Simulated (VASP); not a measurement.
Computed with PBE GGA, VASP's PBE PAW potentials (set 64) (plane waves; VASP 6.6.1).

Input for VASP

### POSCAR
```
PbI2
4.6784410
  0.5000000288  -0.8660254902   0.0000000000
  0.5000000288   0.8660254902   0.0000000000
  0.0000000000   0.0000000000   1.6396138024
Pb I
1 2
Cart
  0.0000000000   0.0000000000   0.0000000000
  0.5000000288   0.2886757407   0.3966691071
  0.5000000288  -0.2886757407   1.2429446953
```

### KPOINTS
```
Automatic mesh
0
Gamma
6 6 3
0 0 0
```

INCAR:
```
EDIFF=1E-8
ALGO=Normal   ! blocked Davidson
ENCUT=400   ! plane-wave cut-off (eV)
LWAVE=.FALSE.
SYSTEM=PbI2
SIGMA=0.01
ISMEAR=0
GGA=PE   ! PBE
NELM=100
LMAXMIX=4   ! l cut-off of mixed one-centre charges
LREAL=.FALSE.   ! projection in real space or not
LEPSILON=.TRUE.
PREC=Accurate
LCHARG=.FALSE.
LASPH=.TRUE.   ! aspherical one-centre terms
```

POTCAR, in this order: Pb_d I (PBE.64 set). Program: vasp_std.

The resulting files:

### OUTCAR
```


 HEAD OF MICROSCOPIC STATIC DIELECTRIC TENSOR (INDEPENDENT PARTICLE, excluding Hartree and local field effects)
 ------------------------------------------------------
           6.377783     0.000000     0.000000
           0.000000     6.377784     0.000000
           0.000000    -0.000000     5.695202
 ------------------------------------------------------

 MACROSCOPIC STATIC DIELECTRIC TENSOR (including local field effects in DFT)
 ------------------------------------------------------
           5.879884     0.000000     0.000000
           0.000000     5.879885    -0.000000
           0.000000     0.000000     3.647835
 ------------------------------------------------------

 PIEZOELECTRIC TENSOR (including local field effects)  for field in x, y, z        (e  Angst)
          XX          YY          ZZ          XY          YZ          ZX
  --------------------------------------------------------------------------------
  x     0.00000     0.00000     0.00000     0.00000     0.00000     0.00000
  y     0.00000     0.00000     0.00000     0.00000     0.00000     0.00000
  z     0.00000     0.00000     0.00000     0.00000     0.00000     0.00000

 PIEZOELECTRIC TENSOR (including local field effects)  for field in x, y, z        (C/m^2)
          XX          YY          ZZ          XY          YZ          ZX
  --------------------------------------------------------------------------------
  x     0.00000     0.00000     0.00000     0.00000     0.00000     0.00000
  y     0.00000     0.00000     0.00000     0.00000     0.00000     0.00000
  z     0.00000     0.00000     0.00000     0.00000     0.00000     0.00000

 BORN EFFECTIVE CHARGES (including local field effects) (in |e|, cummulative output)
 ---------------------------------------------------------------------------------
 ion    1
    1     4.06328     0.00000     0.00000
    2     0.00000     4.06328     0.00000
    3    -0.00000     0.00000     1.40279
 ion    2
    1    -2.03164     0.00000     0.00000
    2     0.00000    -2.03164    -0.00000
    3     0.00000     0.00000    -0.70139
 ion    3
    1    -2.03164     0.00000     0.00000
    2     0.00000    -2.03164     0.00000
    3     0.00000     0.00000    -0.70139
```
(Selected blocks of OUTCAR.)

The dielectric response may not be converged in the k-mesh; for small gaps it tends to come out too large. Tensors are in the Cartesian frame of the cell as typed. Without a dispersion term in the relaxation, distances and binding between the weakly bound layers, chains or molecules are unreliable, and so is what depends on them.

The compound is PbI2 in the 1T layered structure. It was relaxed first, which changed the volume by +16 %.
